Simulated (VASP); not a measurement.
Method: PBE GGA, VASP's PBE PAW potentials (set 64) (plane waves; VASP).

VASP input:

**INCAR**
```
ISIF  =  2
EDIFF  =  1E-7
LWAVE  =  .FALSE.
ISMEAR  =  0
GGA  =  PE   ! PBE
NELM  =  100   ! most electronic steps
LREAL  =  .FALSE.   ! projection in real space or not
ENCUT  =  600   ! plane-wave cut-off (eV)
SIGMA  =  0.05   ! width (eV)
SYSTEM  =  BeO
LCHARG  =  .FALSE.
PREC  =  Accurate
LASPH  =  .TRUE.   ! aspherical one-centre terms
ALGO  =  Normal   ! blocked Davidson
```

File KPOINTS:
```
Automatic
0
G
  8 8 6
```

POSCAR:
```
BeO
1.0
  1.3568908914  -2.3502043804   0.0000000000
  1.3568908914   2.3502043804   0.0000000000
  0.0000000000   0.0000000000   4.4051592171
Be O
2 2
direct
  0.6666670000   0.3333330000   0.5000376323
  0.3333330000   0.6666670000   0.0000376323
  0.6666670000   0.3333330000   0.8779623677
  0.3886064199   0.7219404199   0.3779623677
```

POTCAR, in this order: Be O (PBE.64 set). Program: vasp_std.

Output

File OSZICAR:
```
       N       E                     dE             d eps       ncg     rms          rms(c)
DAV:   1     0.724916984750E+02    0.72492E+02   -0.95545E+03  4712   0.142E+03
DAV:   2    -0.269083772586E+02   -0.99400E+02   -0.92264E+02  6336   0.304E+02
DAV:   3    -0.305329017961E+02   -0.36245E+01   -0.36089E+01  6224   0.607E+01
DAV:   4    -0.305620862145E+02   -0.29184E-01   -0.29167E-01  5716   0.632E+00
DAV:   5    -0.305624719635E+02   -0.38575E-03   -0.38569E-03  6140   0.616E-01    0.916E+00
DAV:   6    -0.283436553053E+02    0.22188E+01   -0.76660E+00  5608   0.251E+01    0.294E+00
DAV:   7    -0.283288588503E+02    0.14796E-01   -0.15089E-01  5768   0.396E+00    0.187E+00
DAV:   8    -0.283360785515E+02   -0.72197E-02   -0.42806E-02  5084   0.301E+00    0.262E-01
DAV:   9    -0.283350837614E+02    0.99479E-03   -0.39281E-03  6236   0.635E-01    0.729E-02
DAV:  10    -0.283353749564E+02   -0.29119E-03   -0.58904E-04  5500   0.229E-01    0.434E-02
DAV:  11    -0.283353564163E+02    0.18540E-04   -0.97648E-05  6048   0.982E-02    0.807E-03
DAV:  12    -0.283353575753E+02   -0.11590E-05   -0.45729E-06  5632   0.240E-02    0.278E-03
DAV:  13    -0.283353579364E+02   -0.36108E-06   -0.82894E-07  5828   0.972E-03    0.602E-04
DAV:  14    -0.283353579494E+02   -0.13012E-07   -0.55594E-08  4080   0.268E-03
   1 F= -.28335358E+02 E0= -.28335358E+02  d E =-.211541E-16
```

OUTCAR:
```
------------------------ aborting loop because EDIFF is reached ----------------------------------------
  FORCE on cell =-STRESS in cart. coord.  units (eV):
  Direction    XX          YY          ZZ          XY          YZ          ZX
  --------------------------------------------------------------------------------------
  Total        0.4577505      0.1799103      0.1410923      0.7925948      0.2056225      0.3222310
  in kB       26.1034118     10.2594584      8.0458475     45.1980437     11.7257089     18.3753570
  external PRESSURE =      14.8029059 kB  Pullay stress =       0.0000000 kB
  volume of cell :       28.10
      direct lattice vectors                 reciprocal lattice vectors
     1.356890891 -2.350204380  0.000000000     0.368489466 -0.212747455  0.000000000
     1.356890891  2.350204380  0.000000000     0.368489466  0.212747455  0.000000000
     0.000000000  0.000000000  4.405159217     0.000000000  0.000000000  0.227006551
 POSITION                                       TOTAL-FORCE (eV/Angst)
 -----------------------------------------------------------------------------------
      1.35689     -0.78340      2.20275         1.370017      0.437345      0.296231
      1.35689      0.78340      0.00017         0.266447      0.001604      0.028993
      1.35689     -0.78340      3.86756         0.165244      0.031755     -0.011112
      1.50689      0.78340      1.66498        -1.801707     -0.470705     -0.314112
 -----------------------------------------------------------------------------------
    total drift:                               -0.000258     -0.000027      0.000866
  FREE ENERGIE OF THE ION-ELECTRON SYSTEM (eV)
  ---------------------------------------------------
  free  energy   TOTEN  =       -28.3353579494 eV

  energy  without entropy=      -28.3353579494  energy(sigma->0) =      -28.33535795
```
(Selected blocks of OUTCAR.)

The compound is BeO in the wurtzite structure. This cell was strained or had an atom moved on purpose.
